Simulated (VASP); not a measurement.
These are PBE GGA, VASP's PBE PAW potentials (set 64) (plane waves; VASP 6.6.1) values and carry that method's errors.

The input files of a VASP run:

File POSCAR:
```
CuI(110) slab
1.0
  6.0772797817   0.0000000000   0.0000000000
  0.0000000000   4.2972857185   0.0000000000
  0.0000000000   0.0000000000  27.9594929777
Cu I
6 6
Direct
  0.0000000000   0.0000000000   0.6921210000
  0.5000000000   0.5000000000   0.6152730000
  0.0000000000   0.0000000000   0.5384240000
  0.5000000000   0.5000000000   0.4615760000
  0.0000000000   0.0000000000   0.3847270000
  0.5000000000   0.5000000000   0.3078790000
  0.2500000000   0.0000000000   0.6152730000
  0.7500000000   0.5000000000   0.6921210000
  0.2500000000   0.0000000000   0.4615760000
  0.7500000000   0.5000000000   0.5384240000
  0.2500000000   0.0000000000   0.3078790000
  0.7500000000   0.5000000000   0.3847270000
```

**INCAR**
```
SYSTEM=CuI(110) slab
PREC=Normal; ENCUT=400; LREAL=.FALSE.
LASPH=.TRUE.
EDIFF=1E-5; NELM=100; NELMIN=4
ALGO=Normal; LMAXMIX=4
ISMEAR=0; SIGMA=0.05
GGA=PE
IBRION=2; NSW=50; ISIF=2
EDIFFG=-0.03
LWAVE=.TRUE.; LCHARG=.FALSE.
DIPOL=0.5 0.5 0.5
LDIPOL=.TRUE.; IDIPOL=3
```

File KPOINTS:
```
Automatic mesh
0
Gamma
4 5 1
0 0 0
```

POTCAR, in this order: Cu I (PBE.64 set). Program: vasp_std.

Unless said otherwise, spin-orbit coupling is left out, though it shifts the bands of the heavy elements here.

Task: Estimate the energy per atom (σ→0), band gap (on the k-mesh).

Result: 
```
Item                               Value
------------------------  --------------
energy per atom (σ→0)     -2.760 eV/atom
band gap (on the k-mesh)         1.48 eV
```

### OSZICAR
```
...
DAV:   2    -0.331182160378E+02   -0.13452E-01   -0.14900E-01  1712   0.322E+00    0.295E-01
DAV:   3    -0.331168132146E+02    0.14028E-02   -0.93065E-03  1512   0.212E+00    0.138E-01
DAV:   4    -0.331167761017E+02    0.37113E-04   -0.15768E-03  1776   0.538E-01    0.982E-02
DAV:   5    -0.331167554370E+02    0.20665E-04   -0.19088E-04  1368   0.324E-01    0.780E-02
DAV:   6    -0.331167321776E+02    0.23259E-04   -0.27649E-04  1744   0.132E-01    0.454E-02
DAV:   7    -0.331166995288E+02    0.32649E-04   -0.14957E-04  1368   0.193E-01    0.139E-02
DAV:   8    -0.331166964805E+02    0.30483E-05   -0.19292E-05   728   0.670E-02
  20 F= -.33116696E+02 E0= -.33116696E+02  d E =-.893016E-03
```

The cell is a thin slab with vacuum, built from CuI (zinc blende): (110) face.
